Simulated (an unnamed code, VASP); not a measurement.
# Cross-check of Mg (Mg(0001) film of 5 layers) between VASP and the unnamed code

Wanted: the spread between two codes on one cell, functional and k mesh. The cell is taken from a series of runs on this material, whose earlier steps may have relaxed, scaled, displaced or heated it; both programs get it as it stands.

Method: plane waves, with VASP 6.6.1 beside it; PBEsol, in the unnamed code.

### Step 1. Starting point

The cell holds 5 atoms: 5 Mg. Cell: a = 3.149 Å, b = 3.149 Å, c = 44.729 Å, α = 90.0°, β = 90.0°, γ = 120.0°. It derives from Mg. Vacuum lies along c.

### Step 2. VASP: zone-centre phonons, PBEsol

Second derivatives magnify differences that forces hide, and they need a tight electronic threshold.

Lines of VASP's logs that name or quote its potential files are left out.

INCAR reads:

```
SYSTEM = Mg
PREC = Accurate
ENCUT = 600
EDIFF = 1E-08
NELM = 120
ISMEAR = 1
SIGMA = 0.2
LREAL = .FALSE.
ALGO = Normal
GGA = PS
NBANDS = 11
LORBIT = 11
LWAVE = .FALSE.
LCHARG = .FALSE.
ISIF = 2
IBRION = 8
LASPH = .TRUE.
GGA_COMPAT = .FALSE.
NELMDL = -8
KPAR = 2
```

POSCAR reads:

```
Mg
1.0
    3.1488280838      0.0000000000      0.0000000000
   -1.5744140419      2.7269651127      0.0000000000
    0.0000000000      0.0000000000     44.7290752822
Mg
5
Direct
    0.3333333333      0.6666666667      0.1248419468
    0.6666666666      0.3333333334      0.1829946577
    0.3333333333      0.6666666667      0.2399394562
    0.6666666666      0.3333333334      0.2968842548
    0.3333333333      0.6666666667      0.3550369657
```

KPOINTS reads:

```
Automatic mesh
0
Gamma
9 9 1
0 0 0
```

Potentials, in the order of the species: Mg (PBE family, release 64).

On the command line:

```bash
mpirun -np 2 vasp_std
```

Numbers of over 12 decimals in the logs are rounded to 6 here.

The program printed:

```text
[banner, memory and clock lines left out]
running    2 mpi-ranks, on    1 nodes
 distrk:  each k-point on    1 cores,    2 groups
 distr:  one band on    1 cores,    1 groups

 POSCAR found type information on POSCAR Mg
 POSCAR found :  1 types and       5 ions
|                                                                             |
|               ----> ADVICE to this user running VASP <----                  |
|                                                                             |
|     You enforced a specific xc type in the INCAR file but a different       |
|     [... a line on the potential file left out ...]
|     I HOPE YOU KNOW WHAT YOU ARE DOING!                                     |
|                                                                             |

 LDA part: xc-table for (Slater+PW92), standard interpolation
 POSCAR, INCAR and KPOINTS ok, starting setup
 FFT: planning ... GRIDC
 FFT: planning ... GRID_SOFT
 FFT: planning ... GRID
 WAVECAR not read
 entering main loop
       N       E                     dE             d eps       ncg     rms          rms(c)
DAV:   1     0.258337718779E+02    0.25834E+02   -0.28778E+03   264   0.638E+02
DAV:   2    -0.718692218238E+01   -0.33021E+02   -0.29474E+02   398   0.763E+01
DAV:   3    -0.813329941457E+01   -0.94638E+00   -0.93550E+00   354   0.145E+01
DAV:   4    -0.815400232955E+01   -0.20703E-01   -0.20693E-01   355   0.268E+00
DAV:   5    -0.815454327267E+01   -0.54094E-03   -0.54093E-03   342   0.452E-01
DAV:   6    -0.815460739999E+01   -0.64127E-04   -0.64127E-04   397   0.129E-01
DAV:   7    -0.815460977872E+01   -0.23787E-05   -0.23785E-05   379   0.193E-02
DAV:   8    -0.815460997352E+01   -0.19480E-06   -0.19476E-06   427   0.488E-03    0.173E+00
DAV:   9    -0.798946853243E+01    0.16514E+00   -0.22018E+00   282   0.393E+00    0.114E+00
DAV:  10    -0.793514537843E+01    0.54323E-01   -0.76375E-01   291   0.261E+00    0.725E-01
DAV:  11    -0.791067644819E+01    0.24469E-01   -0.14862E-01   314   0.124E+00    0.141E-01
DAV:  12    -0.791039132075E+01    0.28513E-03   -0.88313E-03   328   0.478E-01    0.519E-02
DAV:  13    -0.791043610592E+01   -0.44785E-04   -0.70130E-04   341   0.138E-01    0.240E-02
DAV:  14    -0.791047322970E+01   -0.37124E-04   -0.90779E-05   319   0.479E-02    0.121E-02
[...]
DAV:  20    -0.791056619047E+01   -0.12006E-04   -0.37132E-07   279   0.167E-03    0.274E-04
DAV:  21    -0.791057147169E+01   -0.52812E-05   -0.14811E-07   311   0.906E-04    0.175E-04
DAV:  22    -0.791057586936E+01   -0.43977E-05   -0.99208E-08   279   0.679E-04    0.699E-05
DAV:  23    -0.791057639601E+01   -0.52665E-06   -0.74877E-09   270   0.224E-04    0.402E-05
DAV:  24    -0.791057700755E+01   -0.61154E-06   -0.12222E-08   249   0.205E-04    0.134E-05
DAV:  25    -0.791057707322E+01   -0.65669E-07   -0.31262E-10   231   0.514E-05    0.675E-06
DAV:  26    -0.791057711666E+01   -0.43441E-07   -0.34864E-10   196   0.421E-05    0.193E-06
DAV:  27    -0.791057712307E+01   -0.64126E-08    0.12809E-10   214   0.140E-05
   1 F= -.79105771E+01 E0= -.79058495E+01  d E =-.141829E-01
 Linear response reoptimize wavefunctions to high precision
DAV:   1    -0.791057712379E+01   -0.71771E-09    0.15733E-10   228   0.523E-06
DAV:   2    -0.791057712368E+01    0.10550E-09    0.15675E-10   174   0.215E-06
DAV:   3    -0.791057712369E+01   -0.68212E-11    0.15943E-10   159   0.134E-06
 Linear response DOF=           6
 Linear response progress:
  Degree of freedom:   1/  6
       N       E                     dE             d eps       ncg     rms          rms(c)
RMM:   1    -0.128612650071E-02   -0.12861E-02   -0.92640E-04  1435   0.206E-01
RMM:   2    -0.129372521929E-02   -0.75987E-05   -0.28314E-05  1378   0.243E-02    0.237E-02
RMM:   3    -0.127683838295E-02    0.16887E-04   -0.18921E-06  1455   0.101E-02    0.153E-02
RMM:   4    -0.127868330497E-02   -0.18449E-05   -0.20653E-06  1462   0.128E-02    0.933E-04
RMM:   5    -0.127918552287E-02   -0.50222E-06   -0.79304E-08  1562   0.137E-03    0.478E-04
RMM:   6    -0.127917522268E-02    0.10300E-07   -0.67160E-09  1635   0.365E-04    0.257E-04
RMM:   7    -0.127918205212E-02   -0.68294E-08   -0.31415E-09  1531   0.244E-04    0.508E-05
 first order change of Fermi-energy   0.36780E-04
 force on displaced ion       1 direction 1 :  -0.373  -0.000  -0.000
 Linear response progress:
  Degree of freedom:   2/  6
       N       E                     dE             d eps       ncg     rms          rms(c)
RMM:   1    -0.740075840917E-02   -0.74008E-02    0.34345E-03   644   0.317E-01
RMM:   2    -0.672981292871E-02    0.67095E-03   -0.31925E-04   434   0.973E-02    0.287E-02
RMM:   3    -0.701932102759E-02   -0.28951E-03   -0.14915E-04   489   0.414E-02    0.423E-02
RMM:   4    -0.669921642608E-02    0.32010E-03   -0.14276E-05   507   0.141E-02    0.144E-02
RMM:   5    -0.667670985338E-02    0.22507E-04   -0.68650E-06   459   0.930E-03    0.577E-03
RMM:   6    -0.667274706149E-02    0.39628E-05   -0.21165E-06   459   0.645E-03    0.154E-03
RMM:   7    -0.666939337794E-02    0.33537E-05   -0.21484E-07   487   0.211E-03    0.677E-04
RMM:   8    -0.666900466157E-02    0.38872E-06   -0.39680E-08   495   0.674E-04    0.323E-04
RMM:   9    -0.666921131118E-02   -0.20665E-06   -0.16603E-08   474   0.427E-04    0.193E-04
RMM:  10    -0.667015949006E-02   -0.94818E-06   -0.13242E-08   481   0.364E-04    0.890E-05
RMM:  11    -0.667061993524E-02   -0.46045E-06   -0.54356E-09   473   0.176E-04    0.546E-05
RMM:  12    -0.667096662859E-02   -0.34669E-06   -0.79768E-09   468   0.172E-04    0.301E-05
RMM:  13    -0.667111592488E-02   -0.14930E-06   -0.61671E-09   488   0.141E-04    0.161E-05
RMM:  14    -0.667116275662E-02   -0.46832E-07   -0.25416E-09   472   0.851E-05    0.816E-06
RMM:  15    -0.667118960386E-02   -0.26847E-07   -0.54655E-10   501   0.406E-05    0.442E-06
RMM:  16    -0.667119117353E-02   -0.15697E-08   -0.37111E-10   477   0.309E-05    0.220E-06
 first order change of Fermi-energy  -0.32266E+00
 force on displaced ion       1 direction 3 :   0.000   0.000  -1.366
 Linear response progress:
  Degree of freedom:   3/  6
       N       E                     dE             d eps       ncg     rms          rms(c)
RMM:   1    -0.130724543812E-02   -0.13072E-02   -0.96555E-04  1454   0.202E-01
RMM:   2    -0.130818510205E-02   -0.93966E-06   -0.12170E-05  1363   0.196E-02    0.214E-02
RMM:   3    -0.129765362459E-02    0.10531E-04   -0.95418E-07  1446   0.811E-03    0.136E-02
RMM:   4    -0.130099197779E-02   -0.33384E-05   -0.11549E-06  1449   0.114E-02    0.669E-04
RMM:   5    -0.130173258191E-02   -0.74060E-06   -0.32960E-08  1576   0.869E-04    0.220E-04
RMM:   6    -0.130180407262E-02   -0.71491E-07   -0.27193E-09  1621   0.222E-04    0.230E-04
RMM:   7    -0.130191829340E-02   -0.11422E-06   -0.60079E-10  1622   0.991E-05    0.201E-05
RMM:   8    -0.130195740609E-02   -0.39113E-07   -0.11396E-11  1637   0.286E-05    0.511E-06
RMM:   9    -0.130196249796E-02   -0.50919E-08   -0.57386E-11  1651   0.879E-06    0.143E-06
 first order change of Fermi-energy  -0.17632E-04
 force on displaced ion       2 direction 1 :  -0.754  -0.000  -0.000
 Linear response progress:
  Degree of freedom:   4/  6
       N       E                     dE             d eps       ncg     rms          rms(c)
RMM:   1    -0.717578928692E-02   -0.71758E-02    0.22722E-02   557   0.383E-01
RMM:   2    -0.696279157545E-02    0.21300E-03   -0.26252E-04   431   0.970E-02    0.307E-02
RMM:   3    -0.697628320604E-02   -0.13492E-04   -0.16904E-04   465   0.422E-02    0.210E-02
RMM:   4    -0.704146258978E-02   -0.65179E-04   -0.13437E-05   499   0.139E-02    0.266E-02
RMM:   5    -0.691804556701E-02    0.12342E-03   -0.79767E-06   512   0.825E-03    0.811E-03
RMM:   6    -0.692612082333E-02   -0.80753E-05   -0.34761E-06   456   0.609E-03    0.335E-03
RMM:   7    -0.692766361426E-02   -0.15428E-05   -0.25264E-07   449   0.310E-03    0.763E-04
RMM:   8    -0.692698461635E-02    0.67900E-06   -0.47114E-08   480   0.903E-04    0.178E-04
RMM:   9    -0.692685380900E-02    0.13081E-06   -0.51116E-09   491   0.263E-04    0.892E-05
RMM:  10    -0.692700429634E-02   -0.15049E-06   -0.29031E-09   471   0.164E-04    0.435E-05
RMM:  11    -0.692696878947E-02    0.35507E-07   -0.32272E-09   463   0.123E-04    0.264E-05
RMM:  12    -0.692701664401E-02   -0.47855E-07   -0.25492E-09   470   0.941E-05    0.149E-05
RMM:  13    -0.692699977430E-02    0.16870E-07   -0.13228E-09   474   0.638E-05    0.738E-06
RMM:  14    -0.692697743494E-02    0.22339E-07   -0.27259E-10   499   0.251E-05    0.501E-06
RMM:  15    -0.692698045056E-02   -0.30156E-08   -0.51108E-10   464   0.305E-05    0.250E-06
 first order change of Fermi-energy   0.20466E-01
 force on displaced ion       2 direction 3 :  -0.000   0.000  -2.918
 Linear response progress:
  Degree of freedom:   5/  6
       N       E                     dE             d eps       ncg     rms          rms(c)
RMM:   1    -0.131560199687E-02   -0.13156E-02   -0.97017E-04  1408   0.186E-01
RMM:   2    -0.131360665670E-02    0.19953E-05   -0.10034E-05  1384   0.167E-02    0.208E-02
RMM:   3    -0.130403236047E-02    0.95743E-05   -0.50015E-07  1434   0.691E-03    0.133E-02
RMM:   4    -0.130725998065E-02   -0.32276E-05   -0.11884E-06  1456   0.107E-02    0.664E-04
RMM:   5    -0.130807122074E-02   -0.81124E-06   -0.24736E-08  1566   0.753E-04    0.909E-05
RMM:   6    -0.130817221526E-02   -0.10099E-06   -0.13359E-09  1519   0.172E-04    0.211E-05
RMM:   7    -0.130820936577E-02   -0.37151E-07   -0.12648E-10  1610   0.454E-05    0.873E-06
RMM:   8    -0.130822302926E-02   -0.13663E-07   -0.21039E-11  1593   0.133E-05    0.123E-06
RMM:   9    -0.130822113958E-02    0.18897E-08    0.46346E-11  1567   0.422E-06    0.399E-07
 first order change of Fermi-energy   0.44290E-05
 force on displaced ion       3 direction 1 :  -0.827   0.001   0.000
 Linear response progress:
  Degree of freedom:   6/  6
       N       E                     dE             d eps       ncg     rms          rms(c)
RMM:   1    -0.684981289392E-02   -0.68498E-02    0.30308E-02   582   0.385E-01
RMM:   2    -0.720270715299E-02   -0.35289E-03   -0.33860E-04   433   0.103E-01    0.412E-02
RMM:   3    -0.933859005578E-02   -0.21359E-02   -0.35839E-04   522   0.514E-02    0.105E-01
RMM:   4    -0.703997702908E-02    0.22986E-02   -0.58938E-05   521   0.212E-02    0.144E-02
RMM:   5    -0.702923035109E-02    0.10747E-04   -0.64408E-06   450   0.931E-03    0.629E-03
RMM:   6    -0.703870865251E-02   -0.94783E-05   -0.24361E-06   468   0.611E-03    0.179E-03
RMM:   7    -0.703765523650E-02    0.10534E-05   -0.26585E-07   470   0.228E-03    0.227E-04
RMM:   8    -0.703757589546E-02    0.79341E-07   -0.10025E-08   487   0.465E-04    0.117E-04
RMM:   9    -0.703762893593E-02   -0.53040E-07   -0.61793E-09   472   0.238E-04    0.441E-05
RMM:  10    -0.703767641834E-02   -0.47482E-07   -0.53591E-09   466   0.151E-04    0.246E-05
RMM:  11    -0.703769017682E-02   -0.13758E-07   -0.38019E-09   465   0.101E-04    0.152E-05
RMM:  12    -0.703765671779E-02    0.33459E-07   -0.44603E-09   465   0.891E-05    0.566E-06
RMM:  13    -0.703764972518E-02    0.69926E-08    0.21695E-11   487   0.195E-05    0.384E-06
 first order change of Fermi-energy   0.23209E-04
 force on displaced ion       3 direction 3 :   0.000  -0.000  -3.008
 Linear response finished
```

Hardware: 2 MPI ranks of AMD EPYC 9R45 (Zen 5), shared host.

[end of part 1 of 3]

[Lines on the potential files, build, host, timing and source positions are cut from VASP's logs without a mark.]

[Logs are printed without paths, hosts, clocks, repeated set-up lines and the standing remarks that a program may print on its own settings, such as how far it seeks lower states.]

[Hosts, paths, dates, database ids (printed as entryN), source tags and the programs' standing remarks are cut or masked in the printed files.]

[VASP runs that did not converge can be left out without a line of their own.]
